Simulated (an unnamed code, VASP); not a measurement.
# Cross-check of H4C3 (C wire along [100], 9 atoms a period, H-terminated) between VASP and the unnamed code, part 2 of 3

One calculation is typed for both programs; each brings its own data sets. How far apart do they land? The cell is taken from a series of runs on this material, whose earlier steps may have relaxed, scaled, displaced or heated it; both programs get it as it stands.

VASP 6.6.1 and the unnamed code.

So far: Set-up; the unnamed code: single point, PBE.

### Step 3. VASP: single point, PBE

Level of this step: PBE; plane waves and PAW (C, H) (VASP).

The same cell, functional, mesh and smearing now go to VASP, with its own data sets.

Lines of VASP's logs that name or quote its potential files are left out.

Input file INCAR:

```
SYSTEM = H4C3
PREC = Accurate
ENCUT = 520
EDIFF = 1E-06
NELM = 120
ISMEAR = -1
SIGMA = 0.05
LREAL = .FALSE.
ALGO = Normal
GGA = PE
NBANDS = 45
LORBIT = 11
LWAVE = .FALSE.
LCHARG = .FALSE.
ISIF = 2
LASPH = .TRUE.
GGA_COMPAT = .FALSE.
EFERMI = MIDGAP
KPAR = 4
```

Input file POSCAR:

```
H4C3
1.0
   11.6630000000      0.0000000000      0.0000000000
    0.0000000000     11.6630000000      0.0000000000
    0.0000000000      0.0000000000      3.7408124038
C H
9 12
Direct
    0.5000113440      0.5000113440      0.0000000000
    0.4248299490      0.4248299490      0.2561220240
    0.5751927390      0.5751927390      0.2561220240
    0.3495187880      0.5000113440      0.5000000000
    0.5000113440      0.3495187880      0.5000000000
    0.5000113440      0.6505039000      0.5000000000
    0.6505039000      0.5000113440      0.5000000000
    0.4248299490      0.5751927390      0.7438779760
    0.5751927390      0.4248299490      0.7438779760
    0.3685431985      0.3685431985      0.0991857320
    0.6314794895      0.6314794895      0.0991857320
    0.2925446845      0.5553624725      0.3413227810
    0.4446602155      0.7074780035      0.3413227810
    0.5553624725      0.2925446845      0.3413227810
    0.7074780035      0.4446602155      0.3413227810
    0.2925446845      0.4446602155      0.6586772190
    0.4446602155      0.2925446845      0.6586772190
    0.5553624725      0.7074780035      0.6586772190
    0.7074780035      0.5553624725      0.6586772190
    0.3685431985      0.6314794895      0.9008142680
    0.6314794895      0.3685431985      0.9008142680
```

Input file KPOINTS:

```
Automatic mesh
0
Gamma
1 1 22
0 0 0
```

The projector-augmented-wave data sets are C and H (PBE family, release 64).

Command:

```console
mpirun -np 4 vasp_std
```

Numbers of over 12 decimals in the logs are rounded to 6 here.

Log:

```text
[banner, memory and clock lines left out]
running    4 mpi-ranks, on    1 nodes
 distrk:  each k-point on    1 cores,    4 groups
 distr:  one band on    1 cores,    1 groups

 POSCAR found type information on POSCAR C H
 POSCAR found :  2 types and      21 ions
|                                                                             |
|               ----> ADVICE to this user running VASP <----                  |
|                                                                             |
|     You have a (more or less) 'large supercell' and for larger cells it     |
|     might be more efficient to use real-space projection operators.         |
|     Therefore, try LREAL= Auto in the INCAR file.                           |
|     Mind: For very accurate calculation, you might also keep the            |
|     reciprocal projection scheme (i.e. LREAL=.FALSE.).                      |
|                                                                             |

 LDA part: xc-table for (Slater+PW92), standard interpolation
 POSCAR, INCAR and KPOINTS ok, starting setup
 FFT: planning ... GRIDC
 FFT: planning ... GRID_SOFT
 FFT: planning ... GRID
 WAVECAR not read
 entering main loop
       N       E                     dE             d eps       ncg     rms          rms(c)
DAV:   1     0.327236731670E+03    0.32724E+03   -0.16978E+04  1080   0.801E+02
DAV:   2    -0.771609422689E+02   -0.40440E+03   -0.37515E+03  1586   0.195E+02
DAV:   3    -0.134927268489E+03   -0.57766E+02   -0.57321E+02  1472   0.765E+01
DAV:   4    -0.136708882942E+03   -0.17816E+01   -0.17760E+01  1504   0.167E+01
DAV:   5    -0.136761799154E+03   -0.52916E-01   -0.52875E-01  1600   0.268E+00    0.170E+01
DAV:   6    -0.128476895785E+03    0.82849E+01   -0.87600E+00  1368   0.106E+01    0.919E+00
DAV:   7    -0.126215359612E+03    0.22615E+01   -0.52158E+00  1408   0.787E+00    0.384E+00
DAV:   8    -0.125874553002E+03    0.34081E+00   -0.59040E-01  1464   0.296E+00    0.688E-01
DAV:   9    -0.125825145614E+03    0.49407E-01   -0.12472E-01  1363   0.134E+00    0.458E-01
DAV:  10    -0.125789738415E+03    0.35407E-01   -0.37853E-02  1363   0.705E-01    0.295E-01
DAV:  11    -0.125783987001E+03    0.57514E-02   -0.41409E-03  1401   0.307E-01    0.244E-01
DAV:  12    -0.125781192118E+03    0.27949E-02   -0.21831E-02  1199   0.538E-01    0.123E-01
DAV:  13    -0.125785595885E+03   -0.44038E-02   -0.28977E-03  1251   0.245E-01    0.700E-02
DAV:  14    -0.125791433798E+03   -0.58379E-02   -0.18485E-03  1281   0.140E-01    0.375E-02
DAV:  15    -0.125794887561E+03   -0.34538E-02   -0.26461E-04  1262   0.659E-02    0.254E-02
DAV:  16    -0.125796625232E+03   -0.17377E-02   -0.14058E-04  1260   0.392E-02    0.109E-02
DAV:  17    -0.125797475337E+03   -0.85011E-03   -0.76416E-05  1279   0.277E-02    0.900E-03
DAV:  18    -0.125797682382E+03   -0.20704E-03   -0.24725E-05  1233   0.143E-02    0.414E-03
DAV:  19    -0.125797738046E+03   -0.55664E-04   -0.75337E-06  1238   0.754E-03    0.144E-03
DAV:  20    -0.125797742722E+03   -0.46761E-05   -0.51498E-07  1064   0.269E-03    0.417E-04
DAV:  21    -0.125797743415E+03   -0.69341E-06   -0.21454E-07   930   0.147E-03
   1 F= -.12579774E+03 E0= -.12579774E+03  d E =-.100420E-18
```

Hardware: 4 MPI ranks of AMD EPYC 7R43 (Zen 3), shared host.

OUTCAR, selected parts (step 3):

```text
ion  position               nearest neighbor table
   1  0.500  0.500  0.000-   2 1.57   3 1.57   8 1.57   9 1.57
   2  0.425  0.425  0.256-  10 1.10   5 1.54   4 1.54   1 1.57
   3  0.575  0.575  0.256-  11 1.10   7 1.54   6 1.54   1 1.57
   4  0.350  0.500  0.500-  12 1.10  16 1.10   2 1.54   8 1.54
   5  0.500  0.350  0.500-  14 1.10  17 1.10   2 1.54   9 1.54
   6  0.500  0.651  0.500-  13 1.10  18 1.10   3 1.54   8 1.54
   7  0.651  0.500  0.500-  15 1.10  19 1.10   3 1.54   9 1.54
   8  0.425  0.575  0.744-  20 1.10   6 1.54   4 1.54   1 1.57
   9  0.575  0.425  0.744-  21 1.10   7 1.54   5 1.54   1 1.57
  10  0.369  0.369  0.099-   2 1.10
  11  0.631  0.631  0.099-   3 1.10
  12  0.293  0.555  0.341-   4 1.10
  13  0.445  0.707  0.341-   6 1.10
  14  0.555  0.293  0.341-   5 1.10
  15  0.707  0.445  0.341-   7 1.10
  16  0.293  0.445  0.659-   4 1.10
  17  0.445  0.293  0.659-   5 1.10
  18  0.555  0.707  0.659-   6 1.10
  19  0.707  0.555  0.659-   7 1.10
  20  0.369  0.631  0.901-   8 1.10
  21  0.631  0.369  0.901-   9 1.10

  LATTYP: Found a simple tetragonal cell.
 ALAT       =    11.6630000000
 C/A-ratio  =     0.3207418678

 Subroutine GETGRP returns: Found  8 space group operations
 (whereof  2 operations were pure point group operations)

The static configuration has the point symmetry C_1h.
 The point group associated with its full space group is D_2d.

 Found     12 irreducible k-points:

   k-points           NKPTS =     12   k-points in BZ     NKDIM =     12   number of bands    NBANDS=     45

   dimension x,y,z NGX =    90 NGY =   90 NGZ =   28
   dimension x,y,z NGXF=   180 NGYF=  180 NGZF=   56

   ENCUT  =  520.0 eV  38.22 Ry    6.18 a.u.  21.69 21.69  6.96*2*pi/ulx,y,z

   NELECT =      48.0000    total number of electrons

 k-points in reciprocal lattice and weights: Automatic mesh
   0.00000000  0.00000000  0.00000000       0.045
   0.00000000  0.00000000  0.04545455       0.091
   0.00000000  0.00000000  0.09090909       0.091
   0.00000000  0.00000000  0.13636364       0.091
   0.00000000  0.00000000  0.18181818       0.091
   0.00000000  0.00000000  0.22727273       0.091
   0.00000000  0.00000000  0.27272727       0.091
   0.00000000  0.00000000  0.31818182       0.091
   0.00000000  0.00000000  0.36363636       0.091
   0.00000000  0.00000000  0.40909091       0.091
   0.00000000  0.00000000  0.45454545       0.091
   0.00000000  0.00000000  0.50000000       0.045

 average (electrostatic) potential at core
       1 -56.7537       2 -56.5998       3 -56.5998       4 -56.4697       5 -56.4697
       6 -56.4697       7 -56.4697       8 -56.5998       9 -56.5998      10 -39.7374
      11 -39.7374      12 -39.7638      13 -39.7638      14 -39.7638      15 -39.7638
      16 -39.7638      17 -39.7638      18 -39.7638      19 -39.7638      20 -39.7374
      21 -39.7374

 E-fermi :  -1.7423

 k-point     1 :       0.0000    0.0000    0.0000
  band No.  band energies     occupation
    ...
     20      -6.1163      2.00000
     21      -6.0477      2.00000
     22      -4.9633      2.00000
     23      -3.8942      2.00000
     24      -3.8942      2.00000
     25       0.4097      0.00000
     26       1.4417      0.00000
     27       1.4725      0.00000
     28       1.4725      0.00000
     29       1.6503      0.00000
    ...

 k-point     2 :       0.0000    0.0000    0.0455
  band No.  band energies     occupation
    ...
     20      -6.1108      2.00000
     21      -6.0440      2.00000
     22      -4.9473      2.00000
     23      -3.9239      2.00000
     24      -3.9239      2.00000
     25       0.4351      0.00000
     26       1.4650      0.00000
     27       1.4913      0.00000
     28       1.4913      0.00000
     29       1.6678      0.00000
    ...

 k-point     3 :       0.0000    0.0000    0.0909
  band No.  band energies     occupation
    ...
     20      -6.0953      2.00000
     21      -6.0328      2.00000
     22      -4.9029      2.00000
     23      -4.0107      2.00000
     24      -4.0107      2.00000
     25       0.5102      0.00000
     26       1.5340      0.00000
     27       1.5476      0.00000
     28       1.5476      0.00000
     29       1.7205      0.00000
    ...

  Total        0.0345446      0.0345446      0.0900763      0.0000000      0.0000000      0.0000000
  in kB        0.1087688      0.1087688      0.2836184      0.0000000      0.0000000      0.0000000
  external PRESSURE =       0.1670520 kB  Pullay stress =       0.0000000 kB

  energy-cutoff  :      520.00
  volume of cell :      508.85
      direct lattice vectors                 reciprocal lattice vectors
    11.663000000  0.000000000  0.000000000     0.085741233  0.000000000  0.000000000
     0.000000000 11.663000000  0.000000000     0.000000000  0.085741233  0.000000000
     0.000000000  0.000000000  3.740812404     0.000000000  0.000000000  0.267321611

 POSITION                                       TOTAL-FORCE (eV/Angst)
 -----------------------------------------------------------------------------------
      5.83163      5.83163      0.00000        -0.000000      0.000000     -0.000000
      4.95479      4.95479      0.95810         0.003504      0.003504     -0.014039
      6.70847      6.70847      0.95810        -0.003504     -0.003504     -0.014039
      4.07644      5.83163      1.87041        -0.008501      0.000000     -0.000000
      5.83163      4.07644      1.87041        -0.000000     -0.008501     -0.000000
      5.83163      7.58683      1.87041        -0.000000      0.008501     -0.000000
      7.58683      5.83163      1.87041         0.008501      0.000000     -0.000000
      4.95479      6.70847      2.78271         0.003504     -0.003504      0.014039
      6.70847      4.95479      2.78271        -0.003504      0.003504      0.014039
      4.29832      4.29832      0.37104        -0.014278     -0.014278     -0.011799
      7.36495      7.36495      0.37104         0.014278      0.014278     -0.011799
      3.41195      6.47719      1.27682        -0.015006      0.013366     -0.011184
      5.18607      8.25132      1.27682        -0.013366      0.015006     -0.011184
      6.47719      3.41195      1.27682         0.013366     -0.015006     -0.011184
      8.25132      5.18607      1.27682         0.015006     -0.013366     -0.011184
      3.41195      5.18607      2.46399        -0.015006     -0.013366      0.011184
      5.18607      3.41195      2.46399        -0.013366     -0.015006      0.011184
      6.47719      8.25132      2.46399         0.013366      0.015006      0.011184
      8.25132      6.47719      2.46399         0.015006      0.013366      0.011184
      4.29832      7.36495      3.36978        -0.014278      0.014278      0.011799
      7.36495      4.29832      3.36978         0.014278     -0.014278      0.011799
 -----------------------------------------------------------------------------------
    total drift:                               -0.000000     -0.000000     -0.000000

  FREE ENERGIE OF THE ION-ELECTRON SYSTEM (eV)
  ---------------------------------------------------
  free  energy   TOTEN  =      -125.7977434155 eV

  energy  without entropy=     -125.7977434155  energy(sigma->0) =     -125.79774342

 total charge
# of ion       s       p       d       tot
------------------------------------------
    1        0.819   1.691   0.000   2.510
    2        0.828   1.741   0.000   2.569
    3        0.828   1.741   0.000   2.569
    4        0.836   1.768   0.000   2.605
    5        0.836   1.768   0.000   2.605
    6        0.836   1.768   0.000   2.605
    7        0.836   1.768   0.000   2.605
    8        0.828   1.741   0.000   2.569
    9        0.828   1.741   0.000   2.569
   10        0.657   0.044   0.000   0.702
   11        0.657   0.044   0.000   0.702
   12        0.651   0.043   0.000   0.694
   13        0.651   0.043   0.000   0.694
   14        0.651   0.043   0.000   0.694
   15        0.651   0.043   0.000   0.694
   16        0.651   0.043   0.000   0.694
   17        0.651   0.043   0.000   0.694
   18        0.651   0.043   0.000   0.694
   19        0.651   0.043   0.000   0.694
   20        0.657   0.044   0.000   0.702
   21        0.657   0.044   0.000   0.702
--------------------------------------------------
tot         15.310  16.255   0.000  31.565

[... 3 further parts left out ...]
```

### Step 4. Side by side

Known differences besides the potentials themselves: the cutoff is 420 eV in the unnamed code and 520 eV in VASP. Total energies have different zeros and are not compared.

The two programs side by side:

```
              quantity  unnamed  VASP  difference
gap on the k mesh (eV)   4.304  4.304       0.000
```

A gap on the mesh is an upper bound, since the band edges may lie between its points.

### Step 5. VASP: single point, LDA

With cell and atoms fixed, the geometry can't cause a difference; cores, projectors, grids and the points listed under the comparison can.

Changes to INCAR since step 3:

```diff
@@ -9,3 +9,3 @@
 ALGO = Normal
-GGA = PE
+GGA = PW92
 NBANDS = 45
```

POSCAR is that of step 3.

Input file KPOINTS:

```
Automatic mesh
0
Gamma
1 1 17
0 0 0
```

Potentials, in the order of the species: C and H (LDA family, release 64).

Command:

```console
mpirun -np 4 vasp_std
```

Log:

```text
[banner, memory and clock lines left out]
running    4 mpi-ranks, on    1 nodes
[...]
[... a notice as in an earlier step ...]

|                                                                             |
|               ----> ADVICE to this user running VASP <----                  |
|                                                                             |
|     You enforced a specific xc type in the INCAR file but a different       |
|     [... a line on the potential file left out ...]
|     I HOPE YOU KNOW WHAT YOU ARE DOING!                                     |
|                                                                             |

 LDA part: xc-table for (Slater(with rela. corr.)+PW92), standard interpolation
 POSCAR, INCAR and KPOINTS ok, starting setup
[...]
entering main loop
       N       E                     dE             d eps       ncg     rms          rms(c)
DAV:   1     0.317957203646E+03    0.31796E+03   -0.16861E+04   810   0.797E+02
DAV:   2    -0.879239913222E+02   -0.40588E+03   -0.37669E+03  1186   0.194E+02
DAV:   3    -0.145800897927E+03   -0.57877E+02   -0.57384E+02  1124   0.766E+01
DAV:   4    -0.147685900737E+03   -0.18850E+01   -0.18795E+01  1124   0.174E+01
[...]
DAV:  19    -0.134798416858E+03   -0.67575E-04   -0.15666E-05   988   0.120E-02    0.268E-03
DAV:  20    -0.134798423850E+03   -0.69913E-05   -0.13826E-06   779   0.448E-03    0.114E-03
DAV:  21    -0.134798424542E+03   -0.69214E-06   -0.28566E-07   831   0.216E-03
   1 F= -.13479842E+03 E0= -.13479842E+03  d E =-.867200E-19
```

Parts of OUTCAR (step 5):

```text
  Total       -2.8507528     -2.8507528     -4.5867737      0.0000000      0.0000000      0.0000000
  in kB       -8.9760169     -8.9760169    -14.4421355      0.0000000      0.0000000      0.0000000
  external PRESSURE =     -10.7980565 kB  Pullay stress =       0.0000000 kB

 POSITION                                       TOTAL-FORCE (eV/Angst)
 -----------------------------------------------------------------------------------
      5.83163      5.83163      0.00000        -0.000000      0.000000      0.000000
      4.95479      4.95479      0.95810         0.352327      0.352327      0.256844
      6.70847      6.70847      0.95810        -0.352327     -0.352327      0.256844
      4.07644      5.83163      1.87041         0.690800      0.000000      0.000000
      5.83163      4.07644      1.87041        -0.000000      0.690800     -0.000000
      5.83163      7.58683      1.87041        -0.000000     -0.690800     -0.000000
      7.58683      5.83163      1.87041        -0.690800      0.000000     -0.000000
      4.95479      6.70847      2.78271         0.352327     -0.352327     -0.256844
      6.70847      4.95479      2.78271        -0.352327      0.352327     -0.256844
      4.29832      4.29832      0.37104        -0.077957     -0.077957     -0.146451
      7.36495      7.36495      0.37104         0.077957      0.077957     -0.146451
      3.41195      6.47719      1.27682        -0.035568      0.097563     -0.111084
      5.18607      8.25132      1.27682        -0.097563      0.035568     -0.111084
      6.47719      3.41195      1.27682         0.097563     -0.035568     -0.111084
[...]
-----------------------------------------------------------------------------------
    total drift:                                0.000000      0.000000     -0.000000

  FREE ENERGIE OF THE ION-ELECTRON SYSTEM (eV)
  ---------------------------------------------------
  free  energy   TOTEN  =      -134.7984245419 eV

  energy  without entropy=     -134.7984245419  energy(sigma->0) =     -134.79842454

[... 1 part as in an earlier step ...]

[... 2 further parts left out ...]
[key lines of the parts left out:]
E-fermi :  -1.8037
```

### Step 6. The unnamed code: single point, LDA

The same cell, functional (in two slightly different forms), mesh and smearing now go to the unnamed code, which takes its cutoff from its data sets.

The cell is taken from a series of runs on this material, whose earlier steps may have relaxed, scaled, displaced or heated it; both programs get it as it stands.

Input file input.yaml:

```yaml
crystal:
  lattice:
    - [11.663, 0.0, 0.0]
    - [0.0, 11.663, 0.0]
    - [0.0, 0.0, 3.7408124038]
  atoms:
    - { symbol: C, position: [0.500011344, 0.500011344, 0.0] }
    - { symbol: H, position: [0.368543198, 0.368543198, 0.099185732] }
    - { symbol: H, position: [0.631479489, 0.631479489, 0.099185732] }
    - { symbol: C, position: [0.424829949, 0.424829949, 0.256122024] }
    - { symbol: C, position: [0.575192739, 0.575192739, 0.256122024] }
    - { symbol: H, position: [0.292544684, 0.555362472, 0.341322781] }
    - { symbol: H, position: [0.444660215, 0.707478003, 0.341322781] }
    - { symbol: H, position: [0.555362472, 0.292544684, 0.341322781] }
    - { symbol: H, position: [0.707478003, 0.444660215, 0.341322781] }
    - { symbol: C, position: [0.349518788, 0.500011344, 0.5] }
    - { symbol: C, position: [0.500011344, 0.349518788, 0.5] }
    - { symbol: C, position: [0.500011344, 0.6505039, 0.5] }
    - { symbol: C, position: [0.6505039, 0.500011344, 0.5] }
    - { symbol: H, position: [0.292544684, 0.444660215, 0.658677219] }
    - { symbol: H, position: [0.444660215, 0.292544684, 0.658677219] }
    - { symbol: H, position: [0.555362472, 0.707478003, 0.658677219] }
    - { symbol: H, position: [0.707478003, 0.555362472, 0.658677219] }
    - { symbol: C, position: [0.424829949, 0.575192739, 0.743877976] }
    - { symbol: C, position: [0.575192739, 0.424829949, 0.743877976] }
    - { symbol: H, position: [0.368543198, 0.631479489, 0.900814268] }
    - { symbol: H, position: [0.631479489, 0.368543198, 0.900814268] }
kpoints:
  mp_grid: { grid: [1, 1, 17] }
  band_path: { path: ["Γ", Z], npoints: 50 }
scf:
  occupations: { method: fermi_dirac, width: 0.05 }
hamiltonian:
  xc: lda
```

Command:

```console
dft run input.yaml --threads 8 --pin off --max-ram 16384MiB --backend cpu --events-out ev --progress --plain --runs-dir out
```

Log:

```text
[...]
Crystal: 21 atoms, lattice volume = 508.846 Å³
Basis set: ecut = 420 eV, 10021 PW (Γ)
Bands: 45, of which v1, the nominal top of the filled ones, is band 24 counted from 1 (23 counted from 0)
Symmetry: 8 space group operations
[...]
k-points: 9 of 17
[...]
--- Band table (eV; the first three rows and the last of 9) ---
  k-point 0: bands = [... 20 lower, -5.7402, -4.7006, -3.5712, -3.5712, 0.7438, 1.8037, 1.8037, 1.8330, ... 17 higher]
  k-point 1: bands = [... 20 lower, -5.7342, -4.6719, -3.6219, -3.6219, 0.7876, 1.8339, 1.8339, 1.8734, ... 17 higher]
  k-point 2: bands = [... 20 lower, -5.7175, -4.5974, -3.7687, -3.7687, 0.9148, 1.9232, 1.9232, 1.9908, ... 17 higher]
  k-point 8: bands = [... 20 lower, -5.4106, -5.2151, -5.2151, -4.5935, 2.8625, 3.3096, 3.6214, 3.6214, ... 17 higher]
[key lines of the parts left out:]
SCF converged after 8 iterations
Free energy (F): -2376.073247 eV
Fermi energy:    -1.398193 eV
```

Elapsed: 10 s, on 8 threads of Intel Xeon Platinum 8259CL at 2.50GHz (Skylake/Cascade Lake), shared host; peak memory 1.6 GiB.

### Step 7. Differences

What differs besides the data sets and the points named for the pairs above, as far as they apply: VASP's log shows a relativistic correction to its local exchange, the unnamed code's none. Total energies have different zeros and are not compared.

Both answers:

```
              quantity  unnamed  VASP  difference
gap on the k mesh (eV)   4.315  4.317      -0.002
```

A gap on the mesh is an upper bound, since the band edges may lie between its points.

(Part 2 of 3 ends here.)

[Lines on the potential files, build, host, timing and source positions are cut from VASP's logs without a mark.]

[Logs are printed without paths, hosts, clocks, repeated set-up lines and the standing remarks that a program may print on its own settings, such as how far it seeks lower states.]

[Hosts, paths, dates, database ids (printed as entryN), source tags and the programs' standing remarks are cut or masked in the printed files.]

[VASP runs that did not converge can be left out without a line of their own.]
